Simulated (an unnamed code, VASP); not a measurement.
# GaN in two plane-wave programs

Wanted: the spread between two codes on one cell, functional and k mesh. The cell is generated by rule, not measured, and may not be a known phase. The structure shown is the end of the unnamed-code relaxation below.

Method: plane waves, with VASP 6.6.1 beside it; r2SCAN, in the unnamed code.

## (1) Starting point

Symmetry: I-4m2, No. 119, tetragonal system. The conventional cell has a = 3.217 Å, b = 3.217 Å, c = 4.441 Å, α = 90.00°, β = 90.00°, γ = 90.00°. Nearest to Ga lie 4 N at 1.95 Å. Nearest to N lie 4 Ga at 1.95 Å. Farther neighbours and most contacts between anions are not listed.

## (2) the unnamed code: relaxation, r2SCAN

The unnamed code runs on its default PAW (the set named soft_2) files.

This run makes the geometry at which the two programs are then compared.

input.yaml reads:

```yaml
crystal:
  lattice:
    - [3.217, 0.0, 0.0]
    - [0.0, 3.217, 0.0]
    - [0.0, 0.0, 4.5503324789]
  atoms:
    - { symbol: Ga, position: [0.0, 0.0, 0.0] }
    - { symbol: "N", position: [0.5, 0.0, 0.25] }
    - { symbol: Ga, position: [0.5, 0.5, 0.5] }
    - { symbol: "N", position: [0.0, 0.5, 0.75] }
kpoints:
  mp_grid: { grid: [8, 8, 6] }
scf:
  occupations: { method: fixed }
  max_iter: 120
hamiltonian:
  xc: r2scan
output: {}
relax:
  f_tol: 0.01
  max_steps: 40
  cell: { fix: [a, b, angles] }
```

On the command line:

```
$ dft run input.yaml --threads 4 --pin off --max-ram 10240MiB --backend cpu --events-out ev --progress --plain --runs-dir out
```

Numbers of over 12 decimals in the logs are rounded to 6 here.

Output:

```text
Engine: dft, x86_64-unknown-linux-gnu
Pseudopotentials: kind: paw
Pseudopotential: Ga, paw, valence charge 13, recommended cutoff 500 eV (meta_gga), Ga.paw
Pseudopotential: N, paw, valence charge 5, recommended cutoff 500 eV (meta_gga), N.paw
Functional definition: r2SCAN
  parameter k0 = 0.174
  parameter k1 = 0.065
  parameter a1 = 4.9479
  exchange = r2scan_x(k0 = k0, k1 = k1, a1 = a1)
  correlation = r2scan_c
Crystal: 4 atoms, lattice volume = 47.092 Å³
Basis set: ecut = 500 eV, 1197 PW (Γ), exchange–correlation on 96×96×144 points (64 copies of the dense FFT grid, shifted against one another)
Bands: 22, of which v1, the nominal top of the filled ones, is band 18 counted from 1 (17 counted from 0)
Symmetry: 16 space group operations
Space group: I-4m2 (ITA 119), of the structure as read, at distance tolerance 3.6e-5 Å
k-points: 60 of 384 (time reversal used)
Non-local potential: Ga, projectors of the file, l = 0: 2, l = 1: 2, l = 2: 3, l = 3: 1
Non-local potential: N, projectors of the file, l = 0: 2, l = 1: 2, l = 2: 1
PAW form: soft (Blöchl's): semilocal exchange-correlation on the pseudo side does not see the compensation charge
PAW frozen core: Ga, regenerated for the run's functional (the file was generated under x = pbe(κ = 0.804, μ = 0.219515), c = pbe(β = 0.066725))
PAW frozen core: N, regenerated for the run's functional (the file was generated under x = pbe(κ = 0.804, μ = 0.219515), c = pbe(β = 0.066725))
PAW one-centre angular grid: Ga, 590 points (default); XC on 160 Gauss nodes
PAW one-centre angular grid: N, 302 points (default); XC on 160 Gauss nodes
Initial density: superposition of atomic densities (neutral atoms: chi_scale 0, normalization atom), corrected by the library's trained network
Initial wavefunctions: pseudopotential atomic-orbital guess
Functional: x = r2scan, c = r2scan; τ floored in thin density (d = 2e-4 eV/Å³)
SCF iter   1: F=—  HF=-8352.656536 eV  |F-HF|=—  |Δ(HF+E_count)|=         —  Δρ=1.21e-2  dr2=2.61e-2  dr2_τ=1.70e-1  ethr=1.77e-3  ⟨swp⟩=4.6  Hψ=4746  notcnv=0  defer=73
preconditioner: auto → none  [insulator: Δε(μ)=1.904 eV  Ē_g=17.343 eV  n_scr=14 (ndim 8)  ℏωp=32.5 eV  f_vac=0.001  ε∞_Penn≈4.5]
SCF iter   2: F=—  HF=-8352.713506 eV  |F-HF|=—  |Δ(HF+E_count)|=   5.70e-2  Δρ=4.48e-3  dr2=5.96e-3  dr2_τ=2.17e-4  ethr=7.25e-5  ⟨swp⟩=2.9  Hψ=3105  notcnv=0  defer=120
SCF iter   3: F=—  HF=-8352.713650 eV  |F-HF|=—  |Δ(HF+E_count)|=   1.43e-4  Δρ=3.12e-3  dr2=1.51e-3  dr2_τ=1.28e-4  ethr=1.66e-5  ⟨swp⟩=2.0  Hψ=2404  notcnv=0  defer=120
SCF iter   4: F=—  HF=-8352.713839 eV  |F-HF|=—  |Δ(HF+E_count)|=   1.89e-4  Δρ=7.71e-4  dr2=2.22e-4  dr2_τ=6.59e-5  ethr=4.20e-6  ⟨swp⟩=3.0  Hψ=2500  notcnv=0  defer=120
SCF iter   5: F=—  HF=-8352.713814 eV  |F-HF|=—  |Δ(HF+E_count)|=   2.53e-5  Δρ=1.45e-4  dr2=9.72e-6  dr2_τ=5.32e-7  ethr=6.16e-7  ⟨swp⟩=2.0  Hψ=2204  notcnv=0  defer=101
SCF iter   6: F=—  HF=-8352.713814 eV  |F-HF|=—  |Δ(HF+E_count)|=   2.65e-7  Δρ=9.66e-5  dr2=4.29e-6  dr2_τ=2.39e-7  ethr=2.70e-8  ⟨swp⟩=2.1  Hψ=2380  notcnv=0
SCF iter   7: F=—  HF=-8352.713813 eV  |F-HF|=—  |Δ(HF+E_count)|=   5.88e-7  Δρ=4.56e-5  dr2=9.68e-7  dr2_τ=1.04e-8  ethr=1.19e-8  ⟨swp⟩=1.8  Hψ=1536  notcnv=0
SCF iter   8: F=-8352.713813 eV  HF=-8352.713813 eV  |F-HF|=2.61e-8  |Δ(HF+E_count)|=   1.74e-7  Δρ=9.16e-6  dr2=4.08e-8  dr2_τ=3.27e-10  ethr=2.78e-10  ⟨swp⟩=3.0  Hψ=5323  notcnv=0
SCF 1 converged in 8 iterations: F = -8352.713813 eV  dr2 = 4.08e-8
  greatest PAW one-centre occupation: 0.995 electrons in one spin orbital (limit 2), on the Ga atom at site 2 (counted from 0), in its partial waves of l = 2
relax step   1: F+E_penalty+E_count = -8352.71381272 eV  Δ(F+E_penalty+E_count) = +0.000e0 eV  max|allowed force component| = 2.689e-17 eV/Å  Δτ_max = 0.0000 Å  P = -6.283 GPa  Ω = 47.092 Å³  fix = [a, b, alpha, beta, gamma]  reactions: a -6.273, b -6.273 GPa  (8 SCF iters, dr2 threshold 1.00e-7 eV, accepted)
[...]
relax step   2: F+E_penalty+E_count = -8352.73424544 eV  Δ(F+E_penalty+E_count) = -2.043e-2 eV  max|allowed force component| = 1.527e-16 eV/Å  Δτ_max = 0.0000 Å  P = -3.424 GPa  Ω = 46.326 Å³  energy of the carried Pulay correction = +4.533e-4 eV  fix = [a, b, alpha, beta, gamma]  reactions: a -4.118, b -4.118 GPa  (6 SCF iters, dr2 threshold 4.00e-7 eV, accepted)
[...]
relax step   3: F+E_penalty+E_count = -8352.73674411 eV  Δ(F+E_penalty+E_count) = -2.499e-3 eV  max|allowed force component| = 1.613e-16 eV/Å  Δτ_max = 0.0000 Å  P = -1.978 GPa  Ω = 45.960 Å³  energy of the carried Pulay correction = +6.722e-4 eV  fix = [a, b, alpha, beta, gamma]  reactions: a -2.989, b -2.989 GPa  (5 SCF iters, dr2 threshold 4.00e-7 eV, accepted)
[...]
relax step   4: F+E_penalty+E_count = -8352.73611725 eV  Δ(F+E_penalty+E_count) = +6.269e-4 eV  max|allowed force component| = 1.769e-16 eV/Å  Δτ_max = 0.0000 Å  P = -1.985 GPa  Ω = 45.960 Å³  fix = [a, b, alpha, beta, gamma]  reactions: a -2.992, b -2.992 GPa  stress off target by 2.83e-2 GPa on what of the cell is left free  SCF on the basis re-selected at this cell (its energy is not comparable with the rows above)  (6 SCF iters)
basis re-selected at this cell: Δ(F+E_penalty+E_count) = +6.269e-4 eV, ΔP = -0.007 GPa vs the last step (what re-selecting the basis moved, of the pressure what is left beyond the Pulay correction that the steps carried, after the strain that the cell walked since its last selection, with what the two solves' SCF thresholds leave and, on support functions, any second-order correction that the steps lacked; it is no m [...]
SCF converged after 6 iterations
Free energy (F): -8352.736117 eV
Harris-Foulkes:  -8352.736117 eV  (|F-HF|=5.46e-12)
Internal energy: -8352.736117 eV  (E = F + TS)
E sigma→0 (E₀):  -8352.736117 eV
Fermi energy:    9.384958 eV
--- Per-component energies (eV) ---
  E_band       = -34.983286
  E_kinetic    = 493.279098
  E_local      = -3912.353069  (includes V_loc(G=0)·N_el)
  E_nonlocal   = 952.687857
  E_hartree    = 1803.527345
  E_xc         = -243.209759
  E_vxc        = -286.819370  (∫ρ·V_xc dr)
  E_paw        = -4274.496491  (= ΣΔE_a)
  E_vpaw       = -904.520118  (= ΣTr[D̂ρ^β])
  E_aug_tail   = -0.000036  (compensation charges beyond the density's cutoff)
  E_vtau       = 15.687710  (kinetic-family band-sum trace: ∫τ·v_τ [+ j·A + Jᵃ·Aᵃ] dr)
  E_ewald      = -3170.805793
  E_core_change = -1.365269  (= ΣΔE_core)
  E_smearing   = -0.000000  (= −TS)
  E_closure    = -0.000000  (closes the sum)
  Σ components = -8352.736117   (vs F -8352.736117, Δ=0.00e0)
--- Forces (eV/Å), atoms counted from 1 ---
  atom   1  Ga    -0.00000000     0.00000000    -0.00000000
  atom   2  N      0.00000000    -0.00000000    -0.00000000
  atom   3  Ga    -0.00000000     0.00000000    -0.00000000
  atom   4  N      0.00000000    -0.00000000    -0.00000000
  max |Σ_I F_I| component: 1.94e-16 eV/Å
--- Stress (GPa, compression-positive) ---
       -2.991615       0.000000       0.000000
        0.000000      -2.991615       0.000000
        0.000000       0.000000       0.028257
  P = ⅓ Tr σ = -1.9850 GPa (-19.850 kbar)
--- Relaxed structure (3 steps of the walk, 3 accepted, 1 SCFs on fresh bases) ---
  F+E_penalty+E_count = -8352.73611725 eV   max|allowed force component| = 1.769e-16 eV/Å   (the final SCF, on the basis selected at the relaxed cell)
  cell:  # Å, volume = 45.9601 Å³
    - [3.217, 0.0, 0]
    - [0.0, 3.217, 0]
    - [0, 0, 4.440978]
  atoms:
    - { symbol: Ga, position: [0, 0, 0] }
    - { symbol: N, position: [0.500000, 0, 0.25] }
    - { symbol: Ga, position: [0.500000, 0.500000, 0.5] }
    - { symbol: N, position: [0, 0.500000, 0.75] }
```

Wall time 11 s (4 threads of AMD EPYC 7R43 (Zen 3), shared host); peak memory 0.55 GiB.

In the SCF lines HF is the Harris–Foulkes energy and dr2 the Hartree energy of the density residual, in eV; the loop may stop once dr2 is under the threshold and the program's other checks hold. Hψ counts applications of the Hamiltonian.

## (3) VASP: single point, r2SCAN

The same cell, functional and mesh now go to VASP, with its own data sets.

Lines of VASP's logs that name or quote its potential files are left out.

INCAR reads:

```
SYSTEM = GaN
PREC = Accurate
ENCUT = 660
EDIFF = 1E-06
NELM = 120
ISMEAR = 0
SIGMA = 0.01
LREAL = .FALSE.
ALGO = Normal
METAGGA = R2SCAN
LASPH = .TRUE.
NBANDS = 24
LORBIT = 11
LWAVE = .FALSE.
LCHARG = .FALSE.
ISIF = 2
GGA_COMPAT = .FALSE.
EFERMI = MIDGAP
LMIXTAU = .TRUE.
```

POSCAR reads:

```
GaN
1.0
    3.2170000000      0.0000000000      0.0000000000
    0.0000000000      3.2170000000      0.0000000000
    0.0000000000      0.0000000000      4.4409782656
Ga N
2 2
Direct
    0.0000000000      0.0000000000      0.0000000000
    0.5000000000      0.5000000000      0.5000000000
    0.5000000000      0.0000000000      0.2500000000
    0.0000000000      0.5000000000      0.7500000000
```

KPOINTS reads:

```
Automatic mesh
0
Gamma
8 8 6
0 0 0
```

The projector-augmented-wave data sets are Ga_d and N (PBE family, release 64).

On the command line:

```
$ mpirun -np 1 vasp_std
```

Output:

```text
[banner, memory and clock lines left out]
running    1 mpi-ranks, on    1 nodes
 distrk:  each k-point on    1 cores,    1 groups
 distr:  one band on    1 cores,    1 groups

 POSCAR found type information on POSCAR GaN
 POSCAR found :  2 types and       4 ions
|                                                                             |
|               ----> ADVICE to this user running VASP <----                  |
|                                                                             |
|     You enforced a specific xc type in the INCAR file but a different       |
|     [... a line on the potential file left out ...]
|     I HOPE YOU KNOW WHAT YOU ARE DOING!                                     |
|                                                                             |

 LDA part: xc-table for (None), standard interpolation
 POSCAR, INCAR and KPOINTS ok, starting setup
 FFT: planning ... GRIDC
 FFT: planning ... GRID_SOFT
 FFT: planning ... GRID
 WAVECAR not read
 entering main loop
       N       E                     dE             d eps       ncg     rms          rms(c)
DAV:   1     0.266029822768E+03    0.26603E+03   -0.21496E+04  3256   0.325E+03
DAV:   2    -0.174597333099E+02   -0.28349E+03   -0.27074E+03  3176   0.572E+02
DAV:   3    -0.523870764969E+02   -0.34927E+02   -0.34530E+02  3416   0.158E+02
DAV:   4    -0.535892497917E+02   -0.12022E+01   -0.11997E+01  3792   0.327E+01
DAV:   5    -0.536102726830E+02   -0.21023E-01   -0.21019E-01  3368   0.373E+00    0.101E+01
DAV:   6    -0.443403283294E+02    0.92699E+01   -0.99179E+00  4856   0.554E+01    0.319E+00
DAV:   7    -0.433029837238E+02    0.10373E+01   -0.17948E+00  2968   0.119E+01    0.234E+00
DAV:   8    -0.458787019330E+02   -0.25757E+01   -0.12640E+00  3992   0.125E+01    0.197E+00
DAV:   9    -0.434696712818E+02    0.24090E+01   -0.98305E-01  3088   0.986E+00    0.226E-01
DAV:  10    -0.437834291098E+02   -0.31376E+00   -0.15511E-01  2976   0.423E+00    0.282E-01
DAV:  11    -0.437864090105E+02   -0.29799E-02   -0.85776E-03  3744   0.836E-01    0.285E-01
DAV:  12    -0.437862898598E+02    0.11915E-03   -0.17535E-04  3928   0.113E-01    0.290E-01
DAV:  13    -0.437885865101E+02   -0.22967E-02   -0.98266E-03  4952   0.107E+00    0.367E-01
DAV:  14    -0.437587482255E+02    0.29838E-01   -0.14578E-02  4184   0.309E+00    0.948E-01
DAV:  15    -0.437746686659E+02   -0.15920E-01   -0.30480E-02  3408   0.553E+00    0.101E+00
DAV:  16    -0.437887071068E+02   -0.14038E-01   -0.92626E-03  3000   0.128E+00    0.671E-01
DAV:  17    -0.437882602579E+02    0.44685E-03   -0.52977E-03  3872   0.230E+00    0.169E-01
DAV:  18    -0.437883996662E+02   -0.13941E-03   -0.78720E-04  3768   0.385E-01    0.961E-02
DAV:  19    -0.437883977444E+02    0.19217E-05   -0.50516E-05  4248   0.189E-01    0.961E-03
DAV:  20    -0.437884027063E+02   -0.49619E-05   -0.27749E-05  3120   0.660E-02    0.561E-03
DAV:  21    -0.437884044729E+02   -0.17666E-05   -0.12229E-06  2480   0.232E-02    0.384E-03
DAV:  22    -0.437884053915E+02   -0.91854E-06   -0.11085E-06  2232   0.148E-02
   1 F= -.43788405E+02 E0= -.43788405E+02  d E =0.000000E+00
```

OUTCAR, selected parts (step 3):

```text
ion  position               nearest neighbor table
   1  0.000  0.000  0.000-   3 1.95   4 1.95   4 1.95   3 1.95
   2  0.500  0.500  0.500-   3 1.95   4 1.95   3 1.95   4 1.95
   3  0.500  0.000  0.250-   1 1.95   2 1.95   2 1.95   1 1.95
   4  0.000  0.500  0.750-   1 1.95   2 1.95   1 1.95   2 1.95

  LATTYP: Found a simple tetragonal cell.
 ALAT       =     3.2170000000
 C/A-ratio  =     1.3804719508

 Subroutine GETGRP returns: Found  8 space group operations
 (whereof  8 operations were pure point group operations)

The static configuration has the point symmetry D_2d.

 Found     60 irreducible k-points:

   k-points           NKPTS =     60   k-points in BZ     NKDIM =     60   number of bands    NBANDS=     24

   dimension x,y,z NGX =    28 NGY =   28 NGZ =   40
   dimension x,y,z NGXF=    56 NGYF=   56 NGZF=   80

   ENCUT  =  660.0 eV  48.51 Ry    6.96 a.u.   6.74  6.74  9.30*2*pi/ulx,y,z

   NELECT =      36.0000    total number of electrons

 k-points in reciprocal lattice and weights: Automatic mesh
   0.00000000  0.00000000  0.00000000       0.003
   0.12500000  0.00000000  0.00000000       0.010
   0.25000000  0.00000000  0.00000000       0.010
   0.37500000  0.00000000  0.00000000       0.010
   0.50000000  0.00000000  0.00000000       0.005
   0.12500000  0.12500000  0.00000000       0.010
   0.25000000  0.12500000  0.00000000       0.021
   0.37500000  0.12500000  0.00000000       0.021
   0.50000000  0.12500000  0.00000000       0.010
[...]
0.50000000  0.37500000  0.50000000       0.010
   0.50000000  0.50000000  0.50000000       0.003

 average (electrostatic) potential at core
       1 -68.3592       2 -68.3592       3 -65.0249       4 -65.0249

 E-fermi :   6.0544

 k-point     1 :       0.0000    0.0000    0.0000
  band No.  band energies     occupation
    ...
     14       2.0832      2.00000
     15       2.0832      2.00000
     16       4.9376      2.00000
     17       4.9376      2.00000
     18       5.0450      2.00000
     19       7.0639      0.00000
     20       8.6386      0.00000
     21      11.9188      0.00000
     22      15.9050      0.00000
     23      15.9796      0.00000
    ...

 k-point     2 :       0.1250    0.0000    0.0000
  band No.  band energies     occupation
    ...
     14       1.4821      2.00000
     15       2.2274      2.00000
     16       3.8983      2.00000
     17       4.7745      2.00000
     18       4.8847      2.00000
     19       7.9556      0.00000
     20       9.2220      0.00000
     21      12.4091      0.00000
     22      15.4761      0.00000
     23      16.1139      0.00000
    ...

 k-point     3 :       0.2500    0.0000    0.0000
  band No.  band energies     occupation
    ...
     14       0.6770      2.00000
     15       2.2491      2.00000
     16       2.6298      2.00000
     17       4.0039      2.00000
     18       4.7032      2.00000
     19       9.3034      0.00000
     20      10.2801      0.00000
     21      13.3119      0.00000
     22      14.7222      0.00000
     23      16.0306      0.00000
    ...

  Total       -0.6175946     -0.6175946      0.2368654      0.0000000      0.0000000      0.0000000
  in kB      -21.5294681    -21.5294681      8.2571749      0.0000000      0.0000000      0.0000000
  external PRESSURE =     -11.6005871 kB  Pullay stress =       0.0000000 kB

  energy-cutoff  :      660.00
  volume of cell :       45.96
      direct lattice vectors                 reciprocal lattice vectors
     3.217000000  0.000000000  0.000000000     0.310848617  0.000000000  0.000000000
     0.000000000  3.217000000  0.000000000     0.000000000  0.310848617  0.000000000
     0.000000000  0.000000000  4.440978266     0.000000000  0.000000000  0.225175612

 POSITION                                       TOTAL-FORCE (eV/Angst)
 -----------------------------------------------------------------------------------
      0.00000      0.00000      0.00000        -0.000000      0.000000     -0.000000
      1.60850      1.60850      2.22049         0.000000      0.000000      0.000000
      1.60850      0.00000      1.11024        -0.000000     -0.000000     -0.000000
      0.00000      1.60850      3.33073        -0.000000     -0.000000     -0.000000
 -----------------------------------------------------------------------------------
    total drift:                                0.000000      0.000000      0.000000

  FREE ENERGIE OF THE ION-ELECTRON SYSTEM (eV)
  ---------------------------------------------------
  free  energy   TOTEN  =       -43.7884053915 eV

  energy  without entropy=      -43.7884053915  energy(sigma->0) =      -43.78840539

 total charge
# of ion       s       p       d       tot
------------------------------------------
    1        0.756   0.873  10.187  11.815
    2        0.756   0.873  10.187  11.815
    3        1.229   2.532   0.000   3.761
    4        1.229   2.532   0.000   3.761
--------------------------------------------------
tot          3.970   6.810  20.373  31.153

[... 3 further parts left out ...]
```

The run ends at a pressure of -1.16 GPa.

## (4) Differences

Known differences besides the potentials themselves: VASP keeps PBE cores, the unnamed code makes them for the functional; fixed occupations in the unnamed code, narrow Gaussian smearing in VASP; the cutoff is 500 eV in the unnamed code and 660 eV in VASP; the unnamed code's pressure holds a Pulay correction, VASP's none. Total energies have different zeros and are not compared.

Both answers:

| quantity | unnamed code | VASP | difference |
| --- | --- | --- | --- |
| pressure (GPa) | -1.98 | -1.16 | -0.82 |
| gap on the k mesh (eV) | 2.027 | 2.019 | +0.008 |

A gap on the mesh is an upper bound, since the band edges may lie between its points.

## (5) Summary of results

| Quantity | Value |
| --- | --- |
| difference in gap on the k mesh (single point, r2SCAN) | 0.0082 eV |
| difference in pressure (single point, r2SCAN) | -0.82 GPa |

The difference in pressure is -0.82 GPa (single point, r2SCAN), within the 1 GPa picked in this series as the mark of a large difference. Such differences can come from data sets, numerical settings and the points named under the comparisons, not from the functional's error against experiment.

[Lines on the potential files, build, host, timing and source positions are cut from VASP's logs without a mark.]

[Logs are printed without paths, hosts, clocks, repeated set-up lines and the standing remarks that a program may print on its own settings, such as how far it seeks lower states.]

[Hosts, paths, dates, database ids (printed as entryN), source tags and the programs' standing remarks are cut or masked in the printed files.]

[VASP runs that did not converge can be left out without a line of their own.]
